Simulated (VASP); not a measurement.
All values below come from PBE GGA, VASP's PBE PAW potentials (set 64) (plane waves; VASP).

Input for VASP

**POSCAR**
```
PbF2
4.2384880
  0.0000000000   0.7071067246   0.7071067246
  0.7071067246   0.0000000000   0.7071067246
  0.7071067246   0.7071067246   0.0000000000
Pb F
1 2
direct
  0.0000000000   1.0000000000   0.0000000000
  0.2500000000   0.2500000000   0.2500000000
  0.7833659946   0.7166340054   0.7833659946
```

**KPOINTS**
```
Regular mesh
0
G
  6 6 6
```

### INCAR
```
LREAL  =  F
ALGO  =  Normal
LASPH  =  T
SIGMA  =  0.05
GGA  =  PE   ! PBE
NELM  =  100
SYSTEM  =  PbF2
EDIFF  =  1E-7   ! SCF stop (eV)
ISIF  =  2
LMAXMIX  =  4   ! l cut-off of mixed one-centre charges
LWAVE  =  F
PREC  =  Accurate
LCHARG  =  F
ISMEAR  =  0
ENCUT  =  600
```

POTCAR, in this order: Pb_d F (PBE.64 set). Program: vasp_std.

What VASP printed:

OSZICAR:
```
       N       E                     dE             d eps       ncg     rms          rms(c)
DAV:   1     0.319041793970E+03    0.31904E+03   -0.16310E+04  1664   0.194E+03
DAV:   2     0.134990332965E+02   -0.30554E+03   -0.29398E+03  1926   0.476E+02
DAV:   3    -0.153203264526E+02   -0.28819E+02   -0.28447E+02  1888   0.161E+02
DAV:   4    -0.162895083523E+02   -0.96918E+00   -0.96792E+00  1798   0.294E+01
DAV:   5    -0.163205964377E+02   -0.31088E-01   -0.31086E-01  1888   0.548E+00    0.807E+00
DAV:   6    -0.143259943839E+02    0.19946E+01   -0.10624E+01  2140   0.273E+01    0.278E+00
DAV:   7    -0.143150993676E+02    0.10895E-01   -0.47021E-01  1680   0.477E+00    0.158E+00
DAV:   8    -0.143084641543E+02    0.66352E-02   -0.10562E-01  1664   0.401E+00    0.478E-01
DAV:   9    -0.143063683686E+02    0.20958E-02   -0.19616E-02  1928   0.109E+00    0.105E-01
DAV:  10    -0.143075414783E+02   -0.11731E-02   -0.15638E-03  1666   0.447E-01    0.272E-02
DAV:  11    -0.143075430012E+02   -0.15230E-05   -0.10220E-04  1744   0.104E-01    0.137E-02
DAV:  12    -0.143075521658E+02   -0.91645E-05   -0.48468E-05  1904   0.791E-02    0.896E-03
DAV:  13    -0.143075516192E+02    0.54661E-06   -0.82654E-06  1766   0.349E-02    0.141E-03
DAV:  14    -0.143075517525E+02   -0.13335E-06   -0.71743E-07  1700   0.860E-03    0.848E-04
DAV:  15    -0.143075517269E+02    0.25576E-07   -0.10435E-07  1260   0.291E-03
   1 F= -.14307552E+02 E0= -.14307552E+02  d E =-.109183E-15
```

OUTCAR:
```
------------------------ aborting loop because EDIFF is reached ----------------------------------------
  FORCE on cell =-STRESS in cart. coord.  units (eV):
  Direction    XX          YY          ZZ          XY          YZ          ZX
  --------------------------------------------------------------------------------------
  Total        0.1313482      0.2616660      0.1313482     -0.0000000      0.0000000      0.4711674
  in kB        3.9085610      7.7864607      3.9085610     -0.0000000      0.0000000     14.0206477
  external PRESSURE =       5.2011942 kB  Pullay stress =       0.0000000 kB
  volume of cell :       53.84
      direct lattice vectors                 reciprocal lattice vectors
     0.000000000  2.997063367  2.997063367    -0.166829973  0.166829973  0.166829973
     2.997063367  0.000000000  2.997063367     0.166829973 -0.166829973  0.166829973
     2.997063367  2.997063367  0.000000000     0.166829973  0.166829973 -0.166829973
 POSITION                                       TOTAL-FORCE (eV/Angst)
 -----------------------------------------------------------------------------------
      0.00000      0.00000      0.00000         0.000000      0.124845      0.000000
      1.49853      1.49853      1.49853         0.000000      0.350127      0.000000
      4.49560      4.69560      4.49560         0.000000     -0.474972      0.000000
 -----------------------------------------------------------------------------------
    total drift:                               -0.000000      0.000287     -0.000000
  FREE ENERGIE OF THE ION-ELECTRON SYSTEM (eV)
  ---------------------------------------------------
  free  energy   TOTEN  =       -14.3075517269 eV

  energy  without entropy=      -14.3075517269  energy(sigma->0) =      -14.30755173
```
(Selected blocks of OUTCAR.)

File OUTCAR:
```
 val. band max:        1.6415646632   @ k =   0.0000   0.5000   0.0000

 cond. band min:       5.8670549890   @ k =   0.5000   0.5000   0.0000


 Fermi energy:         1.9085069719

 k-point     1 :       0.0000    0.0000    0.0000
  band No.  band energies     occupation
      1     -19.3704      2.00000
      2     -18.7882      2.00000
      3     -12.9265      2.00000
      4     -12.9122      2.00000
      5     -12.9030      2.00000
      6     -12.8634      2.00000
      7     -12.8559      2.00000
      8      -3.1450      2.00000
      9      -0.8418      2.00000
     10      -0.8039      2.00000
     11      -0.7645      2.00000
     12      -0.4356      2.00000
     13      -0.2216      2.00000
     14      -0.1832      2.00000
     15       8.0157      0.00000
     16       8.2001      0.00000
     17       8.6001      0.00000
     18      12.0000      0.00000

 k-point     2 :       0.1667    0.0000    0.0000
  band No.  band energies     occupation
      1     -19.3263      2.00000
      2     -18.8278      2.00000
      3     -12.9110      2.00000
      4     -12.8948      2.00000
      5     -12.8877      2.00000
      6     -12.8621      2.00000
      7     -12.8440      2.00000
      8      -3.4491      2.00000
      9      -0.9378      2.00000
     10      -0.9346      2.00000
     11      -0.7932      2.00000
     12      -0.4254      2.00000
     13      -0.2773      2.00000
     14       0.2780      2.00000
     15       7.2909      0.00000
     16       8.2965      0.00000
     17       8.8212      0.00000
     18      13.3849      0.00000

 k-point     3 :       0.0000    0.1667    0.0000
  band No.  band energies     occupation
      1     -19.3206      2.00000
      2     -18.8326      2.00000
      3     -12.9178      2.00000
      4     -12.9151      2.00000
      5     -12.8633      2.00000
      6     -12.8630      2.00000
      7     -12.8328      2.00000
      8      -3.5861      2.00000
      9      -1.0215      2.00000
...
```

Unless said otherwise, spin-orbit coupling is left out, though it shifts the bands of the heavy elements here.

The compound is PbF2 in the fluorite structure, the β form. This cell was strained or had an atom moved on purpose.
